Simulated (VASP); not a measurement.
# CrB2: magnetic orders, part 2 of 3

Aim: compare collinear orders of CrB2. The start is a cell from a database of measured crystal structures.

VASP 6.6.1, plane waves and PAW; the level of theory is named at each step.

So far, largest spin moment in the PAW sphere (μB): step 2 (magnetic order, 3 atoms, start order ferro) 1.12.

## Step 3: Magnetic order, 6 atoms, start order antiferro q=(0,1/2,0)

This step: PBEsol, spin-polarised, from moments of both signs; plane waves and PAW (Cr_pv, B) (VASP 6.6.1).

System of this step: CrB2. The structure is hexagonal, space group P6/mmm (No. 191). The conventional cell has a = 2.970 Å, b = 2.970 Å, c = 3.070 Å, α = 90.00°, β = 90.00°, γ = 120.00°. Nearest to Cr lie 12 B at 2.30 Å. B has 3 B at 1.71 Å and 6 Cr at 2.30 Å nearest. Farther neighbours are not listed.

Input file INCAR:

```
SYSTEM = CrB2
PREC = Accurate
ENCUT = 390
EDIFF = 1E-06
NELM = 150
ISMEAR = -1
SIGMA = 0.05
LREAL = .FALSE.
ALGO = Normal
GGA = PS
NBANDS = 27
ISPIN = 2
MAGMOM = 2.5 -2.5 0 0 0 0
LMAXMIX = 4
LORBIT = 11
LWAVE = .FALSE.
LCHARG = .TRUE.
KPAR = 4
AMIX = 0.2
BMIX = 1E-04
AMIX_MAG = 0.8
BMIX_MAG = 1E-04
```

Input file POSCAR:

```
CrB2
1.0
    2.9700000000      0.0000000000      0.0000000000
   -2.9700000000      5.1441908984      0.0000000000
    0.0000000000      0.0000000000      3.0700000000
Cr B
2 4
Direct
    0.0000000000      0.0000000000      0.0000000000
    0.0000000000      0.5000000000      0.0000000000
    0.3333333333      0.3333333334      0.5000000000
    0.3333333333      0.8333333333      0.5000000000
    0.6666666667      0.1666666666      0.5000000000
    0.6666666667      0.6666666666      0.5000000000
```

Input file KPOINTS:

```
Automatic mesh
0
Gamma
14 7 12
0 0 0
```

Potentials, in the order of the species: Cr_pv and B (PBE family, release 64).

Command:

```console
$ mpirun -np 4 vasp_std
```

Output:

```text
[banner, memory and clock lines left out]
running    4 mpi-ranks, on    1 nodes
 distrk:  each k-point on    1 cores,    4 groups
 distr:  one band on    1 cores,    1 groups

 POSCAR found type information on POSCAR CrB
 POSCAR found :  2 types and       6 ions
 [... a notice as in an earlier step ...]

 LDA part: xc-table for (Slater+PW92), standard interpolation
 POSCAR, INCAR and KPOINTS ok, starting setup
 FFT: planning ... GRIDC
 FFT: planning ... GRID_SOFT
 FFT: planning ... GRID
 WAVECAR not read
 entering main loop
       N       E                     dE             d eps       ncg     rms          rms(c)
DAV:   1     0.294887096909E+03    0.29489E+03   -0.15939E+04 24520   0.119E+03
DAV:   2    -0.430534394588E+02   -0.33794E+03   -0.32500E+03 24437   0.385E+02
DAV:   3    -0.620354445284E+02   -0.18982E+02   -0.18501E+02 29494   0.960E+01
DAV:   4    -0.624593333825E+02   -0.42389E+00   -0.42087E+00 29171   0.131E+01
DAV:   5    -0.624700299474E+02   -0.10697E-01   -0.10689E-01 32094   0.202E+00    0.350E+01
DAV:   6    -0.507296113272E+02    0.11740E+02   -0.55477E+01 30882   0.562E+01    0.829E+00
DAV:   7    -0.509163549192E+02   -0.18674E+00   -0.27445E+00 26887   0.118E+01    0.770E+00
DAV:   8    -0.508851426753E+02    0.31212E-01   -0.70679E-02 33700   0.180E+00    0.529E+00
DAV:   9    -0.508597723828E+02    0.25370E-01   -0.96150E-02 26507   0.314E+00    0.156E+00
DAV:  10    -0.508615241881E+02   -0.17518E-02   -0.59598E-03 31047   0.660E-01    0.493E-01
DAV:  11    -0.508602337136E+02    0.12905E-02   -0.29333E-03 28098   0.394E-01    0.271E-01
DAV:  12    -0.508598808706E+02    0.35284E-03   -0.11626E-03 28937   0.276E-01    0.113E-01
DAV:  13    -0.508598575405E+02    0.23330E-04   -0.15912E-04 31036   0.989E-02    0.343E-02
DAV:  14    -0.508598516770E+02    0.58635E-05   -0.14352E-05 32073   0.228E-02    0.151E-02
DAV:  15    -0.508598500637E+02    0.16133E-05   -0.30440E-06 20881   0.116E-02    0.755E-03
DAV:  16    -0.508598495365E+02    0.52712E-06   -0.13473E-06 16119   0.671E-03
   1 F= -.50859850E+02 E0= -.50846379E+02  d E =-.269408E-01  mag=    -0.0000
```

Run time: 2.2 min. Hardware: 4 MPI ranks of Intel Xeon Platinum 8488C (Sapphire Rapids), shared host; peak memory 1.4 GiB.

From OUTCAR (step 3):

```text
  LATTYP: Found a simple orthorhombic cell.
 ALAT       =     2.9700000000
 B/A-ratio  =     1.0336700337
 C/A-ratio  =     1.7320508075

 Subroutine GETGRP returns: Found  8 space group operations
 (whereof  8 operations were pure point group operations)

The static configuration has the point symmetry D_2h.

 Found    224 irreducible k-points:

   k-points           NKPTS =    224   k-points in BZ     NKDIM =    224   number of bands    NBANDS=     27

   dimension x,y,z NGX =    20 NGY =   40 NGZ =   20
   dimension x,y,z NGXF=    40 NGYF=   80 NGZF=   40

   ENCUT  =  390.0 eV  28.66 Ry    5.35 a.u.   4.78  9.56  4.94*2*pi/ulx,y,z

   NELECT =      36.0000    total number of electrons

 E-fermi :  10.3005

 spin component 1
 k-point     1 :       0.0000    0.0000    0.0000
  band No.  band energies     occupation
    ...
     14       6.7278      1.00000
     15       7.4257      1.00000
     16       7.4921      1.00000
     17       9.5410      1.00000
     18      10.1995      0.88292
     19      10.5139      0.01383
     20      10.6754      0.00055
     21      11.3779      0.00000
     22      12.7026      0.00000
     23      12.7637      0.00000
    ...

 k-point     2 :       0.0714    0.0000    0.0000
  band No.  band energies     occupation
    ...
     14       6.9540      1.00000
     15       7.3691      1.00000
     16       7.7918      1.00000
     17       9.4328      1.00000
     18      10.2128      0.85267
     19      10.5862      0.00329
     20      10.5956      0.00273
     21      11.3008      0.00000
     22      12.3331      0.00000
     23      12.3924      0.00000
    ...

 k-point     3 :       0.1429   -0.0000    0.0000
  band No.  band energies     occupation
    ...
     15       7.1087      1.00000
     16       8.4757      1.00000
     17       9.0872      1.00000
     18      10.1457      0.95680
     19      10.2986      0.50985
     20      11.0648      0.00000
     21      11.1567      0.00000
     22      11.7016      0.00000
     23      11.7832      0.00000
     24      14.4270      0.00000
    ...

 k-point     4 :       0.2143   -0.0000    0.0000
  band No.  band energies     occupation
    ...
     15       7.1893      1.00000
     16       8.7693      1.00000
     17       8.9991      1.00000
     18       9.9214      0.99949
     19      10.0548      0.99271
     20      11.0284      0.00000
     21      11.2873      0.00000
     22      11.3306      0.00000
     23      11.7681      0.00000
     24      14.8046      0.00000
    ...

  Total       -2.8234507     -3.5330792     -3.7529405      0.0000000      0.0000000      0.0000000
  in kB      -96.4448153   -120.6846554   -128.1947849      0.0000000      0.0000000      0.0000000
  external PRESSURE =    -115.1080852 kB  Pullay stress =       0.0000000 kB

  energy-cutoff  :      390.00
  volume of cell :       46.90
      direct lattice vectors                 reciprocal lattice vectors
     2.970000000  0.000000000  0.000000000     0.336700337  0.194394030  0.000000000
    -2.970000000  5.144190898  0.000000000     0.000000000  0.194394030  0.000000000
     0.000000000  0.000000000  3.070000000     0.000000000  0.000000000  0.325732899

 POSITION                                       TOTAL-FORCE (eV/Angst)
 -----------------------------------------------------------------------------------
      0.00000      0.00000      0.00000        -0.000000     -0.000000      0.000000
     -1.48500      2.57210      0.00000         0.000000     -0.000000      0.000000
     -0.00000      1.71473      1.53500        -0.000000     -0.000427      0.000000
     -1.48500      4.28683      1.53500        -0.000000     -0.000427      0.000000
      1.48500      0.85737      1.53500        -0.000000      0.000427     -0.000000
      0.00000      3.42946      1.53500        -0.000000      0.000427     -0.000000
 -----------------------------------------------------------------------------------
    total drift:                               -0.000000      0.000000      0.000000

  FREE ENERGIE OF THE ION-ELECTRON SYSTEM (eV)
  ---------------------------------------------------
  free  energy   TOTEN  =       -50.8598495365 eV

  energy  without entropy=      -50.8329087169  energy(sigma->0) =      -50.84637913

 total charge
# of ion       s       p       d       tot
------------------------------------------
    1        0.273   6.350   4.359  10.982
    2        0.273   6.350   4.359  10.982
    3        0.683   1.334   0.000   2.017
    4        0.683   1.334   0.000   2.017
    5        0.683   1.334   0.000   2.017
    6        0.683   1.334   0.000   2.017
--------------------------------------------------
tot          3.277  18.038   8.718  30.034

 magnetization (x)
# of ion       s       p       d       tot
------------------------------------------
    1        0.010   0.015   1.235   1.260
    2       -0.010  -0.015  -1.235  -1.260
    3        0.002   0.009   0.000   0.011
    4       -0.002  -0.009   0.000  -0.011
    5       -0.002  -0.009   0.000  -0.011
    6        0.002   0.009   0.000   0.011
--------------------------------------------------
tot          0.000   0.000   0.000   0.000

[... 6 further parts left out ...]
```

The magnetic state follows from one typed start and may not be the lowest.

Numbers from this step:

```yaml
electronic_cycles: 16
electrons: 36
free_energy_toten: -50.8598 eV
energy_at_zero_smearing: -50.8464 eV
fermi_energy: 10.30 eV
```

Spin moment in the PAW sphere by atom:

| atom | spin moment in the PAW sphere (μB) |
| --- | --- |
| Cr1 | 1.26 |
| Cr2 | -1.26 |
| B3 | 0.01 |
| B4 | -0.01 |
| B5 | -0.01 |
| B6 | 0.01 |

Spin density in the ab plane at fractional z = 0.500, with atoms of B within 0.2 Å of it.

Ten even steps from '0' (-1.96 × 1e-2 e/Å³) to '9' (1.96 × 1e-2 e/Å³):
```
765432222234567
544322222234455
332223332223344
221123321122222
111234321111111
223455432210001
346787643210012
678998765321235
789998776544567
888888887656788
777777887667887
655667776667776
444556777777655
223456777776543
223556777765532
234567777765432
455677777765544
667776667776655
778876678877777
888765678888888
776544567789998
653212356789987
321001234678764
210001223455432
111111112343211
222222112332112
344332223332223
555443222222344
776543222223456
776443222234467
```
Columns run along a (3.0 Å), rows up along b (5.9 Å). Atoms in or near the plane, at fractional coordinates: B at (0.33, 0.33), B at (0.33, 0.83), B at (0.67, 0.17), B at (0.67, 0.67).

Valence density in the ab plane at fractional z = 0.500, with atoms of B within 0.2 Å of it. It is the smooth field of the valence electrons, not physical close to the nuclei.

Values in e/Å³, 24 rows by 15 columns, each cell a mean:
```
0.22 0.25 0.30 0.40 0.53 0.68 0.81 0.85 0.79 0.66 0.50 0.38 0.29 0.24 0.22
0.28 0.33 0.41 0.53 0.67 0.76 0.80 0.81 0.75 0.62 0.48 0.37 0.30 0.26 0.26
0.38 0.46 0.57 0.68 0.69 0.59 0.59 0.70 0.72 0.62 0.50 0.41 0.36 0.33 0.34
0.54 0.63 0.74 0.74 0.53 0.35 0.50 0.73 0.76 0.66 0.56 0.49 0.46 0.46 0.48
0.74 0.81 0.85 0.73 0.53 0.55 0.75 0.85 0.81 0.74 0.68 0.65 0.63 0.65 0.69
0.82 0.84 0.82 0.74 0.69 0.75 0.83 0.85 0.84 0.82 0.76 0.70 0.73 0.80 0.82
0.76 0.72 0.68 0.66 0.66 0.71 0.75 0.81 0.85 0.78 0.59 0.56 0.73 0.85 0.82
0.60 0.54 0.51 0.50 0.53 0.59 0.68 0.78 0.77 0.54 0.35 0.50 0.74 0.79 0.69
0.40 0.36 0.35 0.37 0.42 0.50 0.62 0.72 0.68 0.54 0.54 0.68 0.70 0.60 0.48
0.29 0.27 0.27 0.31 0.37 0.48 0.62 0.74 0.78 0.77 0.75 0.68 0.56 0.43 0.34
0.23 0.22 0.24 0.29 0.37 0.50 0.65 0.79 0.85 0.82 0.70 0.56 0.42 0.32 0.26
0.20 0.21 0.25 0.31 0.42 0.56 0.71 0.82 0.83 0.73 0.59 0.44 0.33 0.26 0.22
0.22 0.25 0.30 0.40 0.53 0.68 0.81 0.85 0.79 0.66 0.50 0.38 0.29 0.24 0.22
0.28 0.33 0.41 0.53 0.67 0.76 0.80 0.81 0.75 0.62 0.48 0.37 0.30 0.26 0.26
0.38 0.46 0.57 0.68 0.69 0.59 0.59 0.70 0.72 0.62 0.50 0.41 0.36 0.33 0.34
0.54 0.63 0.74 0.74 0.53 0.35 0.50 0.73 0.76 0.66 0.56 0.49 0.46 0.46 0.48
0.74 0.81 0.85 0.73 0.53 0.55 0.75 0.85 0.81 0.74 0.68 0.65 0.63 0.65 0.69
0.82 0.84 0.82 0.74 0.69 0.75 0.83 0.85 0.84 0.82 0.76 0.70 0.73 0.80 0.82
0.76 0.72 0.68 0.66 0.66 0.71 0.75 0.81 0.85 0.78 0.59 0.56 0.73 0.85 0.82
0.60 0.54 0.51 0.50 0.53 0.59 0.68 0.78 0.77 0.54 0.35 0.50 0.74 0.79 0.69
0.40 0.36 0.35 0.37 0.42 0.50 0.62 0.72 0.68 0.54 0.54 0.68 0.70 0.60 0.48
0.29 0.27 0.27 0.31 0.37 0.48 0.62 0.74 0.78 0.77 0.75 0.68 0.56 0.43 0.34
0.23 0.22 0.24 0.29 0.37 0.50 0.65 0.79 0.85 0.82 0.70 0.56 0.42 0.32 0.26
0.20 0.21 0.25 0.31 0.42 0.56 0.71 0.82 0.83 0.73 0.59 0.44 0.33 0.26 0.22
```
Columns run along a (3.0 Å), rows up along b (5.9 Å). Atoms in or near the plane, at fractional coordinates: B at (0.33, 0.33), B at (0.33, 0.83), B at (0.67, 0.17), B at (0.67, 0.67).

The largest moment at the end is 1.26 μB, and the moments of the cell sum to 0.00 μB.

## Step 4: Magnetic order, 6 atoms, start order antiferro q=(0,1/2,1/2)

Edit INCAR of step 3 so:

```diff
@@ -16,3 +16,3 @@
 LWAVE = .FALSE.
-LCHARG = .TRUE.
+LCHARG = .FALSE.
 KPAR = 4
```

Input file POSCAR:

```
CrB2
1.0
    2.9700000000      0.0000000000      0.0000000000
   -2.9700000000      5.1441908984      0.0000000000
   -1.4850000000      2.5720954492      3.0700000000
Cr B
2 4
Direct
    0.0000000000      0.0000000000      0.0000000000
    0.0000000000      0.5000000000      0.0000000000
    0.3333333333      0.0833333333      0.5000000000
    0.3333333333      0.5833333333      0.5000000000
    0.6666666667      0.9166666666      0.5000000000
    0.6666666667      0.4166666666      0.5000000000
```

Input file KPOINTS:

```
Automatic mesh
0
Gamma
14 14 14
0 0 0
```

Command:

```console
$ mpirun -np 4 vasp_std
```

Output:

```text
[... set-up lines as in an earlier step ...]
 entering main loop
       N       E                     dE             d eps       ncg     rms          rms(c)
DAV:   1     0.294904783918E+03    0.29490E+03   -0.15951E+04 46856   0.119E+03
DAV:   2    -0.432417929411E+02   -0.33815E+03   -0.32552E+03 46594   0.385E+02
DAV:   3    -0.620509078109E+02   -0.18809E+02   -0.18331E+02 55998   0.957E+01
DAV:   4    -0.624748095632E+02   -0.42390E+00   -0.42021E+00 56467   0.130E+01
[...]
DAV:  14    -0.507664855225E+02    0.12559E-05   -0.11150E-05 58182   0.222E-02    0.157E-02
DAV:  15    -0.507664837845E+02    0.17380E-05   -0.50042E-06 51756   0.136E-02    0.928E-03
DAV:  16    -0.507664833926E+02    0.39190E-06   -0.17468E-06 30760   0.818E-03
   1 F= -.50766483E+02 E0= -.50747973E+02  d E =-.370203E-01  mag=     0.0000
```

Elapsed: 5.2 min, on 4 MPI ranks; peak memory 2.3 GiB; 21 min of CPU time.

Parts of OUTCAR (step 4):

```text
  Total       -1.3903455     -3.0007740     -5.2248743      0.0000000      0.0000000      0.0000000
  in kB      -47.4921045   -102.5019114   -178.4738230      0.0000000      0.0000000      0.0000000
  external PRESSURE =    -109.4892796 kB  Pullay stress =       0.0000000 kB

 POSITION                                       TOTAL-FORCE (eV/Angst)
 -----------------------------------------------------------------------------------
      0.00000      0.00000      0.00000        -0.000000     -0.000000      0.000000
     -1.48500      2.57210      0.00000        -0.000000     -0.000000     -0.000000
      0.00000      1.71473      1.53500        -0.000000     -0.066543      0.000000
     -1.48500      4.28683      1.53500        -0.000000     -0.066543      0.000000
     -1.48500      6.00156      1.53500         0.000000      0.066543     -0.000000
      0.00000      3.42946      1.53500         0.000000      0.066543     -0.000000
 -----------------------------------------------------------------------------------
    total drift:                               -0.000000      0.000000      0.000000

  FREE ENERGIE OF THE ION-ELECTRON SYSTEM (eV)
  ---------------------------------------------------
  free  energy   TOTEN  =       -50.7664833926 eV

  energy  without entropy=      -50.7294630504  energy(sigma->0) =      -50.74797322

 magnetization (x)
# of ion       s       p       d       tot
------------------------------------------
    1        0.005   0.012   1.277   1.294
    2       -0.005  -0.012  -1.277  -1.294
    3        0.000   0.000   0.000   0.000
    4        0.000   0.000   0.000   0.000
    5        0.000   0.000   0.000   0.000
    6        0.000   0.000   0.000   0.000
--------------------------------------------------
tot          0.000   0.000   0.000   0.000

[... 3 further parts left out ...]
[key lines of the parts left out:]
E-fermi :  10.3787
```

Spin moment in the PAW sphere by atom:

| atom | spin moment in the PAW sphere (μB) |
| --- | --- |
| Cr1 | 1.29 |
| Cr2 | -1.29 |
| B3 | 0.00 |
| B4 | 0.00 |
| B5 | 0.00 |
| B6 | 0.00 |

The largest moment at the end is 1.29 μB, and the moments of the cell sum to 0.00 μB.

## Step 5: Magnetic order, 6 atoms, start order antiferro q=(0,0,1/2)

INCAR is that of step 4.

Input file POSCAR:

```
CrB2
1.0
    2.9700000000      0.0000000000      0.0000000000
   -1.4850000000      2.5720954492      0.0000000000
    0.0000000000      0.0000000000      6.1400000000
Cr B
2 4
Direct
    0.0000000000      0.0000000000      0.0000000000
    0.0000000000      0.0000000000      0.5000000000
    0.3333333333      0.6666666667      0.2500000000
    0.3333333333      0.6666666667      0.7500000000
    0.6666666667      0.3333333333      0.2500000000
    0.6666666667      0.3333333333      0.7500000000
```

Input file KPOINTS:

```
Automatic mesh
0
Gamma
14 14 6
0 0 0
```

Command:

```console
$ mpirun -np 4 vasp_std
```

Output:

```text
[... set-up lines as in an earlier step ...]
 entering main loop
       N       E                     dE             d eps       ncg     rms          rms(c)
DAV:   1     0.295132856765E+03    0.29513E+03   -0.15963E+04 10464   0.119E+03
DAV:   2    -0.430240970218E+02   -0.33816E+03   -0.32560E+03 10504   0.386E+02
DAV:   3    -0.619699979158E+02   -0.18946E+02   -0.18474E+02 12508   0.958E+01
DAV:   4    -0.624202974756E+02   -0.45030E+00   -0.44586E+00 12342   0.132E+01
[...]
DAV:  13    -0.507424010472E+02    0.68971E-04   -0.16270E-04 13474   0.107E-01    0.733E-02
DAV:  14    -0.507423839015E+02    0.17146E-04   -0.73437E-05 11590   0.726E-02    0.181E-02
DAV:  15    -0.507423843591E+02   -0.45762E-06   -0.59967E-06 13165   0.149E-02
   1 F= -.50742384E+02 E0= -.50716089E+02  d E =-.525908E-01  mag=     0.0000
```

Wall time 54 s (4 MPI ranks); peak memory 0.94 GiB.

From OUTCAR (step 5):

```text
  Total       -1.6755283     -1.6755283     -6.5739428      0.0000000      0.0000000      0.0000000
  in kB      -57.2335188    -57.2335188   -224.5559680      0.0000000      0.0000000      0.0000000
  external PRESSURE =    -113.0076686 kB  Pullay stress =       0.0000000 kB

 POSITION                                       TOTAL-FORCE (eV/Angst)
 -----------------------------------------------------------------------------------
      0.00000      0.00000      0.00000         0.000000     -0.000000      0.000000
      0.00000      0.00000      3.07000         0.000000     -0.000000      0.000000
     -0.00000      1.71473      1.53500        -0.000000      0.000000     -0.000000
     -0.00000      1.71473      4.60500        -0.000000      0.000000      0.000000
      1.48500      0.85737      1.53500         0.000000     -0.000000      0.000000
      1.48500      0.85737      4.60500        -0.000000     -0.000000      0.000000
 -----------------------------------------------------------------------------------
    total drift:                               -0.000000      0.000000      0.000000

  FREE ENERGIE OF THE ION-ELECTRON SYSTEM (eV)
  ---------------------------------------------------
  free  energy   TOTEN  =       -50.7423843591 eV

  energy  without entropy=      -50.6897935356  energy(sigma->0) =      -50.71608895

 magnetization (x)
# of ion       s       p       d       tot
------------------------------------------
    1        0.006   0.008   1.229   1.242
    2       -0.006  -0.008  -1.229  -1.242
    3        0.000   0.000   0.000   0.000
    4        0.000   0.000   0.000   0.000
    5        0.000   0.000   0.000   0.000
    6        0.000   0.000   0.000   0.000
--------------------------------------------------
tot          0.000   0.000   0.000   0.000

[... 3 further parts left out ...]
[key lines of the parts left out:]
E-fermi :  10.2760
```

The largest moment at the end is 1.24 μB, and the moments of the cell sum to 0.00 μB.

(Part 2 of 3 ends here.)

[Lines on the potential files, build, host, timing and source positions are cut from VASP's logs without a mark.]

[Logs are printed without paths, hosts, clocks, repeated set-up lines and the standing remarks that a program may print on its own settings, such as how far it seeks lower states.]

[Hosts, paths, dates, database ids (printed as entryN), source tags and the programs' standing remarks are cut or masked in the printed files.]

[Runs that stopped without an error message from VASP are left out.]

[In band tables of VASP the shares of atoms and orbitals are scaled to a sum of 1 inside the atoms' spheres.]
